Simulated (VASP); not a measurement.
```
CELL_PARAMETERS angstrom
      0.00000     8.98830     8.98830
      8.98830     0.00000     8.98830
      8.98830     8.98830     0.00000
ATOMIC_POSITIONS crystal
  Mg 0.00000 0.00000 0.00000
  Mg 0.00000 0.00000 0.33333
  Mg 0.00000 0.00000 0.66667
  Mg 0.00000 0.33333 0.00000
  Mg 0.00000 0.33333 0.33333
  Mg 0.00000 0.33333 0.66667
  Mg 0.00000 0.66667 0.00000
  Mg 0.00000 0.66667 0.33333
  Mg 0.00000 0.66667 0.66667
  Mg 0.33333 0.00000 0.00000
  Mg 0.33333 0.00000 0.33333
  Mg 0.33333 0.00000 0.66667
  Mg 0.33333 0.33333 0.00000
  Mg 0.33333 0.33333 0.33333
  Mg 0.33333 0.66667 0.00000
  Mg 0.33333 0.66667 0.33333
  Mg 0.33333 0.66667 0.66667
  Mg 0.66667 0.00000 0.00000
  Mg 0.66667 0.00000 0.33333
  Mg 0.66667 0.00000 0.66667
  Mg 0.66667 0.33333 0.00000
  Mg 0.66667 0.33333 0.33333
  Mg 0.66667 0.33333 0.66667
  Mg 0.66667 0.66667 0.00000
  Mg 0.66667 0.66667 0.33333
  Mg 0.66667 0.66667 0.66667
  Se 0.08333 0.08333 0.08333
  Se 0.08333 0.08333 0.41667
  Se 0.08333 0.08333 0.75000
  Se 0.08333 0.41667 0.08333
  Se 0.08333 0.41667 0.41667
  Se 0.08375 0.41592 0.75313
  Se 0.08333 0.75000 0.08333
  Se 0.08333 0.75000 0.41667
  Se 0.08333 0.75000 0.75000
  Se 0.41667 0.08333 0.08333
  Se 0.41667 0.08333 0.41667
  Se 0.41794 0.08514 0.75166
  Se 0.41667 0.41667 0.08333
  Se 0.41580 0.41508 0.41722
  Se 0.33135 0.33217 0.66448
  Se 0.41889 0.41663 0.74444
  Se 0.41667 0.75000 0.08333
  Se 0.41667 0.75000 0.41667
  Se 0.41667 0.75000 0.75000
  Se 0.75000 0.08333 0.08333
  Se 0.75000 0.08333 0.41667
  Se 0.75000 0.08333 0.75000
  Se 0.75000 0.41667 0.08333
  Se 0.75000 0.41667 0.41667
  Se 0.75000 0.41667 0.75000
  Se 0.75000 0.75000 0.08333
  Se 0.75000 0.75000 0.41667
  Se 0.75000 0.75000 0.75000
```
Cell charge -1.

Calculation: PBE GGA, VASP's PBE PAW potentials (set 64) (plane waves; VASP). Numerical set-up: PREC = Normal, LREAL = Auto, ISYM = 0, NELECT = 221.0, EDIFF = 1E-5, 400 eV cut-off, 1×1×1 Γ-centred mesh, Gaussian smearing of 0.050 eV, potentials Mg Se. The cell's moment is fixed (NUPDOWN = 1).

The cell is charged, with a uniform compensating background. The supercell is sampled at Γ alone, which is coarse: total energies, pressure and levels can be off, energies of defects by several tenths of an eV. The run has a spin-polarised start.

The ions are relaxed. What does this cell relax into?

```
CELL_PARAMETERS angstrom
      0.00000     8.98830     8.98830
      8.98830     0.00000     8.98830
      8.98830     8.98830     0.00000
ATOMIC_POSITIONS crystal
  Mg 0.00157 0.00056 0.99945
  Mg 0.00728 0.99706 0.33095
  Mg 0.00072 0.00066 0.66657
  Mg 0.99423 0.33088 0.01914
  Mg 0.00101 0.33330 0.33398
  Mg 0.01856 0.32682 0.65925
  Mg 0.00284 0.66633 0.00008
  Mg 0.00141 0.66721 0.33318
  Mg 0.99410 0.68409 0.66505
  Mg 0.34013 0.00148 0.99378
  Mg 0.33790 0.99809 0.33154
  Mg 0.33652 0.99762 0.66646
  Mg 0.34214 0.33689 0.98915
  Mg 0.33644 0.33319 0.33030
  Mg 0.33796 0.66572 0.99878
  Mg 0.34037 0.65976 0.33531
  Mg 0.34144 0.65608 0.67050
  Mg 0.66886 0.00132 0.99849
  Mg 0.66767 0.00048 0.33384
  Mg 0.66731 0.00386 0.66495
  Mg 0.67128 0.33562 0.99428
  Mg 0.66835 0.33010 0.33743
  Mg 0.65931 0.33808 0.67147
  Mg 0.66674 0.66848 0.00172
  Mg 0.66887 0.66451 0.33477
  Mg 0.67064 0.66161 0.66865
  Se 0.08824 0.08311 0.08106
  Se 0.08696 0.08246 0.41557
  Se 0.08615 0.07814 0.75113
  Se 0.08852 0.41654 0.08542
  Se 0.08598 0.41893 0.41058
  Se 0.01683 0.44372 0.77937
  Se 0.08646 0.75050 0.08314
  Se 0.08834 0.74711 0.41729
  Se 0.08779 0.75159 0.75018
  Se 0.41944 0.08400 0.08217
  Se 0.41858 0.08225 0.41555
  Se 0.42258 0.07467 0.74770
  Se 0.42145 0.41653 0.08019
  Se 0.42388 0.41315 0.40745
  Se 0.24109 0.33408 0.66091
  Se 0.41744 0.41469 0.74779
  Se 0.41728 0.75089 0.08488
  Se 0.41939 0.74846 0.41760
  Se 0.42091 0.74745 0.74960
  Se 0.75195 0.08425 0.08341
  Se 0.75772 0.07978 0.41445
  Se 0.75190 0.08494 0.74903
  Se 0.74601 0.41860 0.08790
  Se 0.75217 0.41507 0.41821
  Se 0.76040 0.41213 0.74475
  Se 0.75257 0.75058 0.08407
  Se 0.75170 0.75024 0.41710
  Se 0.74568 0.75466 0.75203
```
Cell charge -1. The cell ends with 1.00 μB, on the first 30 sites 0.00 0.00 0.00 0.00 0.00 0.00 0.00 0.00 0.00 0.00 0.00 0.00 0.00 0.00 0.00 0.00 0.00 0.00 0.00 0.01 0.00 0.01 0.00 0.00 0.00 0.00 0.00 0.00 0.00 0.00 μB.

How much energy does the relaxation gain?

The energy (σ→0) changes by -45.4 meV/atom, in 45 ionic steps.

The cell is a supercell with a defect, built from a database entry that may be metastable or hypothetical: Se_Mg, charge -1.
